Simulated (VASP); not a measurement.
# 1T-CaI2 monolayer and its bilayer, part 4 of 5

Aim: relax 1T-CaI2 monolayer, place its levels against the vacuum, then find how two sheets stack and bind.

VASP 6.6.1, plane waves and PAW; the level of theory is named at each step.

So far. Step 9 (A rigid stacking): Energy at zero smearing: -20.61071 eV.

### Step 10. A rigid stacking

Level of this step: PBE with D3(BJ); plane waves and PAW (Ca_pv, I) (VASP).

The input, INCAR:

```
SYSTEM = CaI2
PREC = Normal
ENCUT = 350
EDIFF = 1E-05
NELM = 120
ISMEAR = 0
SIGMA = 0.03
LREAL = .FALSE.
ALGO = Fast
GGA = PE
IVDW = 12
NBANDS = 28
LORBIT = 11
LWAVE = .FALSE.
LCHARG = .FALSE.
KPAR = 4
IDIPOL = 3
LDIPOL = .TRUE.
DIPOL = 0.5 0.5 0.5
```

The input, POSCAR:

```
CaI2
1.0
    4.4441583729      0.0000000000      0.0000000000
   -2.2220791864      3.8487540494      0.0000000000
    0.0000000000      0.0000000000     27.2495088456
Ca I
2 4
Direct
    0.0000000000      0.0000000000      0.3775252300
    0.6666666700      0.3333333300      0.6224747700
    0.3333333300      0.6666666700      0.3119322300
    0.6666666700      0.3333333300      0.4431182400
    1.0000000000      0.0000000000      0.5568817600
    0.3333333300      0.6666666700      0.6880677700
```

The input, KPOINTS:

```
Automatic mesh
0
Gamma
9 9 1
0 0 0
```

PAW data sets: Ca_pv and I (PBE family, release 64).

Run with:

```bash
$ mpirun -np 4 vasp_std
```

The log of the run:

```text
[... set-up lines as in an earlier step ...]
 entering main loop
       N       E                     dE             d eps       ncg     rms          rms(c)
DAV:   1     0.413529588548E+03    0.41353E+03   -0.12792E+04   800   0.109E+03
DAV:   2     0.608700449342E+02   -0.35266E+03   -0.34610E+03   760   0.326E+02
DAV:   3    -0.145102873823E+02   -0.75380E+02   -0.72322E+02   952   0.139E+02
DAV:   4    -0.195870369842E+02   -0.50767E+01   -0.50717E+01   928   0.413E+01
[...]
RMM:  21    -0.196747900566E+02    0.20372E-04   -0.21197E-04  1057   0.471E-02    0.287E-02
RMM:  22    -0.196748045391E+02   -0.14483E-04   -0.47108E-05   868   0.292E-02    0.628E-03
RMM:  23    -0.196748130148E+02   -0.84756E-05   -0.19418E-05   604   0.230E-02
   1 F= -.21229189E+02 E0= -.21229189E+02  d E =-.282145E-15
```

Wall time 41 s (4 MPI ranks of AMD EPYC 7R43, shared host); peak memory 0.91 GiB; 2.7 min of CPU time.

From OUTCAR (step 10):

```text
 Edisp (eV)   -1.55438

  Total      -0.05647    -0.05647     0.34965    -0.00000     0.00000     0.00000
  in kB      -0.19411    -0.19411     1.20191    -0.00000     0.00000     0.00000
  external pressure =        0.27 kB  Pullay stress =        0.00 kB

 POSITION                                       TOTAL-FORCE (eV/Angst)
 -----------------------------------------------------------------------------------
      0.00000      0.00000     10.28738         0.000000     -0.000000      0.009487
      2.22208      1.28292     16.96213        -0.000000      0.000000     -0.009487
     -0.00000      2.56584      8.50000         0.000000      0.000000      0.012572
      2.22208      1.28292     12.07475        -0.000000      0.000000     -0.181438
      0.00000      0.00000     15.17475         0.000000     -0.000000      0.181438
     -0.00000      2.56584     18.74951        -0.000000     -0.000000     -0.012572
 -----------------------------------------------------------------------------------
    total drift:                                0.000010     -0.000005     -0.000404

  FREE ENERGIE OF THE ION-ELECTRON SYSTEM (eV)
  ---------------------------------------------------
  free  energy   TOTEN  =       -21.2291890447 eV

  energy  without entropy=      -21.2291890447  energy(sigma->0) =      -21.22918904

[... 2 parts as in an earlier step ...]

[... 1 further part left out ...]
[key lines of the parts left out:]
E-fermi :  -2.2300
```

Energy at zero smearing: -21.22919 eV.

### Step 11. A rigid stacking

INCAR is that of step 10.

The input, POSCAR:

```
CaI2
1.0
    4.4441583729      0.0000000000      0.0000000000
   -2.2220791864      3.8487540494      0.0000000000
    0.0000000000      0.0000000000     27.2495088456
Ca I
2 4
Direct
    0.0000000000      0.0000000000      0.3775252300
    0.0000000000      0.0000000000      0.6224747700
    0.3333333300      0.6666666700      0.3119322300
    0.6666666700      0.3333333300      0.4431182400
    0.6666666700      0.3333333300      0.5568817600
    0.3333333300      0.6666666700      0.6880677700
```

KPOINTS is that of step 10.

Run with:

```bash
$ mpirun -np 4 vasp_std
```

The log of the run:

```text
[... set-up lines as in an earlier step ...]
 entering main loop
       N       E                     dE             d eps       ncg     rms          rms(c)
DAV:   1     0.405416036051E+03    0.40542E+03   -0.12873E+04   800   0.108E+03
DAV:   2     0.607601931796E+02   -0.34466E+03   -0.33686E+03   760   0.327E+02
DAV:   3    -0.139851646427E+02   -0.74745E+02   -0.71618E+02   956   0.139E+02
DAV:   4    -0.190139307012E+02   -0.50288E+01   -0.50224E+01   920   0.402E+01
[...]
RMM:  12    -0.190697215415E+02   -0.28626E-03   -0.13565E-03  1027   0.160E-01    0.791E-02
RMM:  13    -0.190698093402E+02   -0.87799E-04   -0.28812E-04  1094   0.860E-02    0.856E-02
RMM:  14    -0.190697998328E+02    0.95074E-05   -0.71154E-05   978   0.434E-02
   1 F= -.20610377E+02 E0= -.20610377E+02  d E =-.739716E-18
```

The job ended after 25 s (4 MPI ranks; peak memory 0.9 GiB; 94 s of CPU time).

From OUTCAR (step 11):

```text
 Edisp (eV)   -1.54058

  Total      -0.40216    -0.40216     6.36101    -0.00000    -0.00000     0.00000
  in kB      -1.38244    -1.38244    21.86595    -0.00000    -0.00000     0.00000
  external pressure =        6.37 kB  Pullay stress =        0.00 kB

 POSITION                                       TOTAL-FORCE (eV/Angst)
 -----------------------------------------------------------------------------------
      0.00000      0.00000     10.28738        -0.000000     -0.000000     -0.124512
      0.00000      0.00000     16.96213        -0.000000     -0.000000      0.124512
     -0.00000      2.56584      8.50000         0.000000     -0.000000      0.018678
      2.22208      1.28292     12.07475         0.000000      0.000000     -1.833704
      2.22208      1.28292     15.17475        -0.000000      0.000000      1.833704
     -0.00000      2.56584     18.74951         0.000000     -0.000000     -0.018678
 -----------------------------------------------------------------------------------
    total drift:                               -0.000000      0.000000      0.000000

  FREE ENERGIE OF THE ION-ELECTRON SYSTEM (eV)
  ---------------------------------------------------
  free  energy   TOTEN  =       -20.6103769678 eV

  energy  without entropy=      -20.6103769678  energy(sigma->0) =      -20.61037697

[... 2 parts as in an earlier step ...]

[... 1 further part left out ...]
[key lines of the parts left out:]
E-fermi :  -1.7036
```

Energy at zero smearing: -20.61038 eV.

### Step 12. A rigid stacking

INCAR is that of step 11.

The input, POSCAR:

```
CaI2
1.0
    4.4441583729      0.0000000000      0.0000000000
   -2.2220791864      3.8487540494      0.0000000000
    0.0000000000      0.0000000000     27.2495088456
Ca I
2 4
Direct
    0.0000000000      0.0000000000      0.3775252300
    0.3333333300      0.6666666700      0.6224747700
    0.3333333300      0.6666666700      0.3119322300
    0.6666666700      0.3333333300      0.4431182400
    0.0000000000      1.0000000000      0.5568817600
    0.6666666700      0.3333333300      0.6880677700
```

KPOINTS is that of step 11.

Run with:

```bash
$ mpirun -np 4 vasp_std
```

The log of the run:

```text
[... set-up lines as in an earlier step ...]
 entering main loop
       N       E                     dE             d eps       ncg     rms          rms(c)
DAV:   1     0.402356853060E+03    0.40236E+03   -0.12911E+04   824   0.108E+03
DAV:   2     0.641088837509E+02   -0.33825E+03   -0.33113E+03   740   0.317E+02
DAV:   3    -0.141832416493E+02   -0.78292E+02   -0.74920E+02   972   0.139E+02
DAV:   4    -0.195662385272E+02   -0.53830E+01   -0.53766E+01   896   0.405E+01
[...]
RMM:  13    -0.196792370525E+02   -0.38951E-04   -0.35419E-04  1040   0.953E-02    0.220E-02
RMM:  14    -0.196794115406E+02   -0.17449E-03   -0.15218E-04  1024   0.543E-02    0.224E-02
RMM:  15    -0.196794147025E+02   -0.31619E-05   -0.65988E-05   925   0.390E-02
   1 F= -.21234085E+02 E0= -.21234085E+02  d E =-.381988E-15
```

The job ended after 30 s (4 MPI ranks; peak memory 0.95 GiB; 1.9 min of CPU time).

Parts of OUTCAR (step 12):

```text
 Edisp (eV)   -1.55467

  Total      -0.08355    -0.08355     0.34077    -0.00000     0.00000     0.00000
  in kB      -0.28721    -0.28721     1.17139    -0.00000     0.00000     0.00000
  external pressure =        0.20 kB  Pullay stress =        0.00 kB

 POSITION                                       TOTAL-FORCE (eV/Angst)
 -----------------------------------------------------------------------------------
      0.00000      0.00000     10.28738        -0.000000     -0.000000      0.009074
     -0.00000      2.56584     16.96213        -0.000000     -0.000000     -0.008992
     -0.00000      2.56584      8.50000        -0.000000      0.000000      0.012822
      2.22208      1.28292     12.07475         0.000000     -0.000000     -0.168011
      0.00000      0.00000     15.17475        -0.000000     -0.000000      0.168314
      2.22208      1.28292     18.74951         0.000000     -0.000000     -0.013207
 -----------------------------------------------------------------------------------
    total drift:                               -0.000009      0.000006      0.000911

  FREE ENERGIE OF THE ION-ELECTRON SYSTEM (eV)
  ---------------------------------------------------
  free  energy   TOTEN  =       -21.2340852540 eV

  energy  without entropy=      -21.2340852540  energy(sigma->0) =      -21.23408525

[... 2 parts as in an earlier step ...]

[... 1 further part left out ...]
[key lines of the parts left out:]
E-fermi :  -2.2408
```

Energy at zero smearing: -21.23409 eV.

### Step 13. Relaxing the bilayer

The lowest stacking relaxes at the monolayer's lattice.

Edit INCAR of step 12 so:

```diff
@@ -3,3 +3,3 @@
 ENCUT = 350
-EDIFF = 1E-05
+EDIFF = 1E-06
 NELM = 120
@@ -16,2 +16,8 @@
 KPAR = 4
+IBRION = 2
+NSW = 50
+ISIF = 2
+EDIFFG = -0.015
+POTIM = 0.4
+MAXMIX = 40
 IDIPOL = 3
```

The input, POSCAR:

```
CaI2
1.0
    4.4441583729      0.0000000000      0.0000000000
   -2.2220791864      3.8487540494      0.0000000000
    0.0000000000      0.0000000000     27.2495088456
Ca I
2 4
Direct
    0.0000000000      0.0000000000      0.3775252300
    0.0000000000      0.0000000000      0.6224747700
    0.3333333300      0.6666666700      0.3119322300
    0.6666666700      0.3333333300      0.4431182400
    0.3333333300      0.6666666700      0.5568817600
    0.6666666700      0.3333333300      0.6880677700
```

KPOINTS is that of step 12.

Run with:

```bash
$ mpirun -np 4 vasp_std
```

The log of the run:

```text
[... set-up lines as in an earlier step ...]
 entering main loop
       N       E                     dE             d eps       ncg     rms          rms(c)
[... 5 cycles as in an earlier step ...]
RMM:   6    -0.196655238051E+02    0.90991E-01   -0.23199E-01   825   0.270E+00    0.327E+00
RMM:   7    -0.196814438561E+02   -0.15920E-01   -0.68865E-01   771   0.367E+00    0.624E-01
RMM:   8    -0.196864205886E+02   -0.49767E-02   -0.65327E-02  1019   0.169E+00    0.784E-01
RMM:   9    -0.196945928489E+02   -0.81723E-02   -0.24813E-02  1021   0.733E-01    0.117E+00
RMM:  10    -0.196890626696E+02    0.55302E-02   -0.17684E-01  1040   0.146E+00    0.628E-01
RMM:  11    -0.196871393637E+02    0.19233E-02   -0.47857E-03   947   0.394E-01    0.527E-01
RMM:  12    -0.196860479463E+02    0.10914E-02   -0.14830E-03  1064   0.211E-01    0.453E-01
RMM:  13    -0.196874225141E+02   -0.13746E-02   -0.80694E-04   970   0.120E-01    0.541E-01
RMM:  14    -0.196843343326E+02    0.30882E-02   -0.66827E-03  1032   0.305E-01    0.185E-01
RMM:  15    -0.196839016027E+02    0.43273E-03   -0.12646E-02  1043   0.334E-01    0.279E-01
RMM:  16    -0.196838701590E+02    0.31444E-04   -0.34569E-04   965   0.971E-02    0.270E-01
RMM:  17    -0.196837700355E+02    0.10012E-03   -0.11587E-04   897   0.550E-02    0.235E-01
RMM:  18    -0.196837368912E+02    0.33144E-04   -0.21650E-05   913   0.235E-02    0.215E-01
RMM:  19    -0.196837117869E+02    0.25104E-04   -0.11707E-04   954   0.466E-02    0.135E-01
RMM:  20    -0.196839533013E+02   -0.24151E-03   -0.19284E-03  1127   0.180E-01    0.167E-01
RMM:  21    -0.196839982101E+02   -0.44909E-04   -0.87573E-05  1018   0.515E-02    0.141E-01
RMM:  22    -0.196839982991E+02   -0.89042E-07   -0.67662E-05   993   0.398E-02    0.868E-02
RMM:  23    -0.196840015149E+02   -0.32158E-05   -0.52531E-05   939   0.245E-02    0.614E-02
RMM:  24    -0.196840012120E+02    0.30297E-06   -0.45682E-05   896   0.258E-02    0.193E-02
RMM:  25    -0.196840056091E+02   -0.43972E-05   -0.28863E-05   897   0.198E-02    0.970E-03
RMM:  26    -0.196840152001E+02   -0.95910E-05   -0.21571E-06   461   0.948E-03    0.102E-02
RMM:  27    -0.196840184932E+02   -0.32931E-05   -0.25671E-06   569   0.784E-03    0.121E-02
RMM:  28    -0.196840220306E+02   -0.35374E-05   -0.12067E-06   499   0.101E-02    0.679E-03
RMM:  29    -0.196840252137E+02   -0.31831E-05   -0.46364E-06   706   0.131E-02    0.223E-03
RMM:  30    -0.196840259049E+02   -0.69126E-06   -0.77427E-07   471   0.612E-03
   1 F= -.21239024E+02 E0= -.21239024E+02  d E =-.212390E+02
 curvature:   0.00 expect dE= 0.000E+00 dE for cont linesearch  0.000E+00
 trial: gam= 0.00000 g(F)=  0.179E-02 g(S)=  0.000E+00 ort = 0.000E+00 (trialstep = 0.100E+01)
 search vector abs. value=  0.179E-02
 bond charge predicted
       N       E                     dE             d eps       ncg     rms          rms(c)
DAV:   1    -0.196854784446E+02   -0.14532E-02   -0.56833E-02   860   0.905E-01    0.880E-02
RMM:   2    -0.196857535433E+02   -0.27510E-03   -0.30351E-03   924   0.319E-01    0.867E-02
RMM:   3    -0.196857303492E+02    0.23194E-04   -0.44174E-04   988   0.136E-01    0.335E-02
RMM:   4    -0.196857289091E+02    0.14401E-05   -0.13993E-04   991   0.741E-02    0.597E-02
RMM:   5    -0.196857341343E+02   -0.52252E-05   -0.90133E-05   955   0.495E-02    0.311E-02
RMM:   6    -0.196857302188E+02    0.39155E-05   -0.25114E-05   978   0.251E-02    0.183E-02
RMM:   7    -0.196857270185E+02    0.32003E-05   -0.13579E-05   803   0.167E-02    0.136E-02
RMM:   8    -0.196857272837E+02   -0.26515E-06   -0.22077E-05   793   0.184E-02    0.197E-02
RMM:   9    -0.196857286887E+02   -0.14050E-05   -0.34289E-06   605   0.113E-02    0.153E-02
RMM:  10    -0.196857298327E+02   -0.11440E-05   -0.89294E-07   432   0.762E-03    0.103E-02
RMM:  11    -0.196857303025E+02   -0.46981E-06   -0.21034E-06   539   0.976E-03
   2 F= -.21240645E+02 E0= -.21240645E+02  d E =-.162081E-02
[... from here on, the cycles between the ionic steps are left out ...]
   3 F= -.21242949E+02 E0= -.21242949E+02  d E =-.392466E-02
   4 F= -.21242769E+02 E0= -.21242769E+02  d E =-.374412E-02
   5 F= -.21243657E+02 E0= -.21243657E+02  d E =-.463290E-02
   6 F= -.21244699E+02 E0= -.21244699E+02  d E =-.104212E-02
   7 F= -.21245398E+02 E0= -.21245398E+02  d E =-.174040E-02
[...]
WARNING in EDDRMM: call to ZHEGV failed, returncode =   8  4     22
   8 F= -.21245590E+02 E0= -.21245590E+02  d E =-.193277E-02
   9 F= -.21245644E+02 E0= -.21245644E+02  d E =-.198664E-02
  10 F= -.21246714E+02 E0= -.21246714E+02  d E =-.107003E-02
[...]
WARNING in EDDRMM: call to ZHEGV failed, returncode =   6  3     20
  11 F= -.21249558E+02 E0= -.21249558E+02  d E =-.391357E-02
[...]
WARNING in EDDRMM: call to ZHEGV failed, returncode =   6  3     18
  12 F= -.21253399E+02 E0= -.21253399E+02  d E =-.775528E-02
  13 F= -.21254708E+02 E0= -.21254708E+02  d E =-.906351E-02
  14 F= -.21255061E+02 E0= -.21255061E+02  d E =-.941726E-02
  15 F= -.21254959E+02 E0= -.21254959E+02  d E =0.102265E-03
  16 F= -.21255341E+02 E0= -.21255341E+02  d E =-.279767E-03
  17 F= -.21255181E+02 E0= -.21255181E+02  d E =0.160111E-03
 trial-energy change:    0.000160  1 .order    0.000185   -0.000345    0.000714
 step:   3.7817(harm=  3.4449)  dis= 0.00309  next Energy=   -21.255404 (dE=-0.628E-04)
 bond charge predicted
       N       E                     dE             d eps       ncg     rms          rms(c)
DAV:   1    -0.197350307776E+02    0.16726E-02   -0.88884E-02   940   0.296E+00    0.156E-01
RMM:   2    -0.197360189397E+02   -0.98816E-03   -0.10977E-02   932   0.728E-01    0.951E-02
RMM:   3    -0.197366791621E+02   -0.66022E-03   -0.55938E-03  1062   0.353E-01    0.163E-02
RMM:   4    -0.197367497226E+02   -0.70561E-04   -0.71857E-04  1069   0.128E-01    0.606E-03
RMM:   5    -0.197367629946E+02   -0.13272E-04   -0.12740E-04   951   0.465E-02    0.951E-03
RMM:   6    -0.197367659384E+02   -0.29438E-05   -0.33253E-05   668   0.234E-02    0.534E-03
RMM:   7    -0.197367664270E+02   -0.48859E-06   -0.77034E-06   568   0.162E-02
  18 F= -.21255398E+02 E0= -.21255398E+02  d E =-.570710E-04
 curvature:  -3.06 expect dE=-0.293E-05 dE for cont linesearch -0.185E-06
 trial: gam= 0.03199 g(F)=  0.958E-06 g(S)=  0.000E+00 ort = 0.187E-05 (trialstep = 0.922E+01)
 search vector abs. value=  0.114E-05
 reached required accuracy - stopping structural energy minimisation
```

The job ended after 4.5 min (4 MPI ranks; peak memory 1 GiB; 18 min of CPU time).

OUTCAR, selected parts (step 13):

```text
   NELECT =      44.0000    total number of electrons

 Edisp (eV)   -1.51848

 E-fermi :  -2.2668

 k-point     1 :       0.0000    0.0000    0.0000
  band No.  band energies     occupation
    ...
     18      -2.5473      2.00000
     19      -2.5338      2.00000
     20      -2.5338      2.00000
     21      -2.4605      2.00000
     22      -2.4605      2.00000
     23       2.0487      0.00000
     24       2.0658      0.00000
     25       2.1349      0.00000
     26       2.1349      0.00000
     27       2.1616      0.00000
    ...

 Edisp (eV)   -1.51863

  Total      -0.11772    -0.11772    -0.03092    -0.00000     0.00000     0.00000
  in kB      -0.40466    -0.40466    -0.10627    -0.00000     0.00000     0.00000
  external pressure =       -0.31 kB  Pullay stress =        0.00 kB

 POSITION                                       TOTAL-FORCE (eV/Angst)
 -----------------------------------------------------------------------------------
      0.00000      0.00000     10.15677        -0.000000      0.000000     -0.002006
      0.00000      0.00000     17.09274        -0.000000      0.000000      0.002006
     -0.00000      2.56584      8.37165         0.000000      0.000000     -0.002892
      2.22208      1.28292     11.93682        -0.000000      0.000000     -0.000157
     -0.00000      2.56584     15.31269         0.000000      0.000000      0.000157
      2.22208      1.28292     18.87786        -0.000000     -0.000000      0.002892
 -----------------------------------------------------------------------------------
    total drift:                                0.000000      0.000000      0.000000

  FREE ENERGIE OF THE ION-ELECTRON SYSTEM (eV)
  ---------------------------------------------------
  free  energy   TOTEN  =       -21.2553980933 eV

  energy  without entropy=      -21.2553980933  energy(sigma->0) =      -21.25539809

 vacuum level on the upper side and lower side of the slab         4.023         4.023

[... 10 parts as in an earlier step ...]

[... 9 further parts left out ...]
```

CONTCAR:

```
CaI2
   1.00000000000000
     4.4441583728999996    0.0000000000000000    0.0000000000000000
    -2.2220791863999998    3.8487540494000001    0.0000000000000000
     0.0000000000000000    0.0000000000000000   27.2495088456000012
  Ca              I
     2     4
Direct
     0.0000000000000000    0.0000000000000000    0.3727321995112515
     0.0000000000000000    0.0000000000000000    0.6272678004887482
     0.3333333300000021    0.6666666699999979    0.3072221287332248
     0.6666666699999979    0.3333333300000021    0.4380563175778848
     0.3333333300000021    0.6666666699999979    0.5619436824221152
     0.6666666699999979    0.3333333300000021    0.6927778712667751
```

Step by step:

| step | energy less that of the first step (eV) | largest force (eV/Å) |
| --- | --- | --- |
| 1 | 0.0000 | 0.1515 |
| 2 | -0.0016 | 0.1220 |
| 3 | -0.0039 | 0.0618 |
| 4 | -0.0037 | 0.1393 |
| 5 | -0.0046 | 0.0918 |
| 6 | -0.0057 | 0.0624 |
| 7 | -0.0064 | 0.0457 |
| 8 | -0.0066 | 0.0896 |
| 9 | -0.0066 | 0.0723 |
| 10 | -0.0077 | 0.0664 |
| 11 | -0.0105 | 0.0536 |
| 12 | -0.0144 | 0.0257 |
| 13 | -0.0157 | 0.0408 |
| 14 | -0.0160 | 0.0328 |
| 15 | -0.0159 | 0.0456 |
| 16 | -0.0163 | 0.0167 |
| 17 | -0.0162 | 0.0314 |
| 18 | -0.0164 | 0.0029 |

The atoms that moved most (Å):

| atom | dx | dy | dz | length |
| --- | --- | --- | --- | --- |
| I4 | 0.000 | 0.000 | -0.138 | 0.138 |
| I5 | 0.000 | 0.000 | 0.138 | 0.138 |
| Ca2 | 0.000 | 0.000 | 0.131 | 0.131 |
| Ca1 | 0.000 | 0.000 | -0.131 | 0.131 |
| I6 | 0.000 | 0.000 | 0.128 | 0.128 |
| I3 | 0.000 | 0.000 | -0.128 | 0.128 |

The relaxed structure:

```cif
data_structure
_symmetry_space_group_name_H-M 'P 1'
_symmetry_Int_Tables_number 1
_cell_length_a 4.4442
_cell_length_b 4.4442
_cell_length_c 27.2495
_cell_angle_alpha 90.000
_cell_angle_beta 90.000
_cell_angle_gamma 120.000
_cell_volume 466.09
loop_
_atom_site_label
_atom_site_type_symbol
_atom_site_fract_x
_atom_site_fract_y
_atom_site_fract_z
_atom_site_occupancy
Ca1 Ca 0.00000 0.00000 0.37273 1
Ca2 Ca 0.00000 0.00000 0.62727 1
I3 I 0.33333 0.66667 0.30722 1
I4 I 0.66667 0.33333 0.43806 1
I5 I 0.33333 0.66667 0.56194 1
I6 I 0.66667 0.33333 0.69278 1
```

This step gave:

| Quantity | Value |
| --- | --- |
| electronic cycles | 219 |
| free energy (TOTEN) | -21.26 eV |
| Fermi energy | -2.267 eV |
| dipole moment | 0, 0, 0 e·Å |
| gap on the k-mesh | 3.736 eV |
| least direct gap on the k-mesh | 4.244 eV |

The run ended after 18 ionic steps, 0.016 eV below its first step, once the forces on the free atoms met EDIFFG = -0.015.

(Continued in part 5 of 5.)

[Lines on the potential files, build, host, timing and source positions are cut from VASP's logs without a mark.]

[Logs are printed without paths, hosts, clocks, repeated set-up lines and the standing remarks that a program may print on its own settings, such as how far it seeks lower states.]

[Hosts, paths, dates, database ids (printed as entryN), source tags and the programs' standing remarks are cut or masked in the printed files.]

[Runs that stopped without an error message from VASP are left out.]

[In band tables of VASP the shares of atoms and orbitals are scaled to a sum of 1 inside the atoms' spheres.]
